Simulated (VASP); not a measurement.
Input:

```
CELL_PARAMETERS angstrom
      4.18872     0.00000     0.00000
     -2.09436     3.62753     0.00000
      0.00000     0.00000     5.56431
ATOMIC_POSITIONS crystal
  Pt 0.00000 0.00000 0.00000
  Pt 0.00000 0.00000 0.50000
  Sb 0.33333 0.66667 0.25000
  Sb 0.66667 0.33333 0.75000
```

Method: PBEsol GGA, VASP's PBE PAW potentials (set 64) (plane waves; VASP). Run with 300 eV cut-off, 5×5×3 Γ-centred mesh, Gaussian smearing of 0.27 eV, potentials Pt Sb.

At this cut-off the stress carries a Pulay error, which pulls relaxed volumes low. Energy and stress use the plane-wave basis of the starting cell.

**Question.** The ions, cell shape and volume are relaxed. Predict the relaxed structure.

**Answer.** 
```
CELL_PARAMETERS angstrom
      4.17162     0.00000     0.00000
     -2.08581     3.61273     0.00000
      0.00000     0.00000     5.44927
ATOMIC_POSITIONS crystal
  Pt 0.00000 0.00000 0.00000
  Pt 0.00000 0.00000 0.50000
  Sb 0.33333 0.66667 0.25000
  Sb 0.66667 0.33333 0.75000
```
Space group P6_3/mmc (194), at a tolerance of 0.03 Å.

**Question.** How do energy and volume change from the first to the last step?

**Answer.** The energy (σ→0) changes by -10.5 meV/atom and the volume by -2.9 %, in 9 ionic steps.

```json
[
 {"step": "1", "E(σ→0) (eV)": "-24.7508", "max force (eV/Å)": "0.000", "pressure (GPa)": "-4.06", "volume (Å³)": "84.55"},
 {"step": "2", "E(σ→0) (eV)": "-24.6950", "max force (eV/Å)": "0.000", "pressure (GPa)": "8.25", "volume (Å³)": "78.15"},
 {"step": "3", "E(σ→0) (eV)": "-24.7902", "max force (eV/Å)": "0.000", "pressure (GPa)": "0.17", "volume (Å³)": "81.96"},
 {"step": "4", "E(σ→0) (eV)": "-24.7903", "max force (eV/Å)": "0.000", "pressure (GPa)": "0.28", "volume (Å³)": "81.91"},
 {"step": "5", "E(σ→0) (eV)": "-24.7926", "max force (eV/Å)": "0.000", "pressure (GPa)": "0.08", "volume (Å³)": "82.07"},
 {"step": "6", "E(σ→0) (eV)": "-24.7926", "max force (eV/Å)": "0.000", "pressure (GPa)": "0.07", "volume (Å³)": "82.09"},
 {"step": "7", "E(σ→0) (eV)": "-24.7926", "max force (eV/Å)": "0.000", "pressure (GPa)": "0.08", "volume (Å³)": "82.08"},
 {"step": "8", "E(σ→0) (eV)": "-24.7926", "max force (eV/Å)": "0.000", "pressure (GPa)": "-0.11", "volume (Å³)": "82.19"},
 {"step": "9", "E(σ→0) (eV)": "-24.7926", "max force (eV/Å)": "0.000", "pressure (GPa)": "0.00", "volume (Å³)": "82.13"}
]
```

The structure comes from a measured SbPt entry of the Crystallography Open Database, whose conditions weren't checked. The starting cell here is a rescaled one, not the measured cell, so the volume change is no measure of the functional's error. Symmetry was kept, so distortions that lower it aren't found. The k-mesh is coarse (spacing up to 0.38 per Å, 2π included), so the numbers may not be converged in it. The run is one of a series of settings (EDIFFG = -0.01, IBRION = 2, ISIF = 3, NSW = 50 against the base run), some of them coarse on purpose.
